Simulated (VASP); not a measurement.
All values below come from PBE GGA with D3 dispersion (Becke-Johnson damping), VASP's PBE PAW potentials (set 64) (plane waves; VASP).

VASP input:

File POSCAR:
```
MnAs
1.0
  1.8356647904  -3.1794642201   0.0000000000
  1.8356647904   3.1794642201   0.0000000000
  0.0000000000   0.0000000000   5.5375422339
Mn As
2 2
Cartesian
  1.8356647904  -3.1794642201   2.7687711169
  1.8356647904  -3.1794642201   0.0000000000
  1.8356647904   1.0598235263   1.3843855585
  1.8356647904  -1.0598235263   4.1531566754
```

### KPOINTS
```
K-points
0
Gamma
 10 10 6
0 0 0
```

**INCAR**
```
# general
SYSTEM =MnAs
PREC   =Accurate
ENCUT  =520
LREAL  =.False.
LASPH  =.True.

# electronic loop
EDIFF  =1E-7
NELM   =100
ALGO   =Normal
LMAXMIX=4

# smearing
ISMEAR =1
SIGMA  =0.1

# functional
GGA    =PE
IVDW   =12

# spin
ISPIN  =2
MAGMOM =2*2.8 2*-0.1

# ions
IBRION =2
NSW    =30
ISIF   =4
EDIFFG =-0.01

# output
LWAVE  =.False.
LCHARG =.False.
LORBIT =10
```

POTCAR, in this order: Mn_pv As (PBE.64 set). Program: vasp_std.

Question: What will the output report for the number of irreducible k-points (NKPTS), largest plane-wave count, number of space-group operations, FFT grid (NGX, NGY, NGZ)?

Answer: 
```yaml
number of irreducible k-points (NKPTS): 56
largest_plane_wave_count: 1756
number_of_space_group_operations: 24
FFT grid (NGX, NGY, NGZ): 28 × 28 × 42
```

The compound is MnAs in the NiAs type structure. This cell is one point of a volume scan, at 1.06 of the reference volume. Symmetry was kept, so distortions that lower it aren't found.
